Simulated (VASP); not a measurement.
Here is the system:

```yaml
crystal:
  lattice:
    - [4.46446, 0.00000, 0.00000]
    - [0.00000, 4.46446, 0.00000]
    - [0.00000, 0.00000, 4.46446]
  atoms:
    - { symbol: Sc, position: [0.50000, 0.50000, 0.00000] }
    - { symbol: Sc, position: [0.00000, 0.50000, 0.50000] }
    - { symbol: Sc, position: [0.50000, 0.00000, 0.50000] }
    - { symbol: In, position: [0.00000, 0.00000, 0.00000] }
    - { symbol: N, position: [0.50000, 0.50000, 0.50000] }
```

Calculation: PBE GGA, VASP's PBE PAW potentials (set 64) (plane waves; VASP). Settings: 520 eV cut-off, 6×6×6 Γ-centred mesh, first-order Methfessel-Paxton smearing of 0.10 eV, potentials Sc_sv In_d N.

What does the run give for the energy per atom (σ→0)?

```
Item                           Result
---------------------  --------------
energy per atom (σ→0)  -7.050 eV/atom
```

Only differences to runs with the same potentials and settings are physical.

The structure comes from a computed database's Sc3InN entry (Pm-3m); how it stands against other phases isn't given here. The cell was not relaxed at this level. The electron count is odd and the run is not spin-polarised, which forces a metal.
